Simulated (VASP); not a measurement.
Write the native input for VASP 6.6.1 that does the following.

| Quantity | Value |
| --- | --- |
| Task | single point |
| Functional | PBE |
| Dispersion | D3(BJ) |
| Potentials or basis | VASP PAW PBE potentials, release 64 (Sb, As) |
| Cutoff | 520 eV |
| k mesh | 6 × 6 × 1 |
| Occupations | gaussian, width 0.1 eV |
| Spin | no spin polarisation |
| Dipole correction | yes |
| Further INCAR settings | ALGO = Normal; EDIFF = 1e-06; NBANDS = 18 |

The structure of SbAs lies in POSCAR:

```
SbAs
1.0
    4.4225742300      0.0000000000      0.0000000000
   -2.2112871100      3.8300617800      0.0000000000
    0.0000000000      0.0000000000     18.0000000000
Sb As
2 2
Direct
    0.0000000000      0.0000000000      0.3950000000
    0.6666666700      0.3333333300      0.6050000000
    0.3333333300      0.6666666700      0.3950000000
    0.3333333300      0.6666666700      0.6050000000
```

The cell was built by a generator and needn't be a form met in nature.

The input as run:

INCAR

```
  PREC = Accurate
  ENCUT = 520
  EDIFF = 1E-6
  ISMEAR = 0
  SIGMA = 0.1
  LREAL = False
  LASPH = True
  NELM = 60
  ALGO = Normal
  ISIF = 2
  LWAVE = False
  LCHARG = False
  LDIPOL = True
  IDIPOL = 3
  DIPOL = 0.5 0.5 0.500
  GGA = PE
  IVDW = 12
  NBANDS = 18
```

KPOINTS

```
regular mesh
0
Gamma
  6 6 1
```

Potentials or basis: VASP PAW PBE potentials, release 64 (Sb, As).

Launch:

```bash
$ cat potpaw_PBE.64/Sb/POTCAR potpaw_PBE.64/As/POTCAR > POTCAR
$ mpirun -np 1 vasp_std > vasp.out
```

It gave:

The largest force is 0.285 eV/Å. The band gap on the k mesh is none (metal or under the smearing width) and the dispersion energy per atom is -0.252 eV.

It took 41 s on 1 thread of Intel(R) Xeon(R) 6975P-C (Granite Rapids) (shared host), peak memory 0.43 GiB.
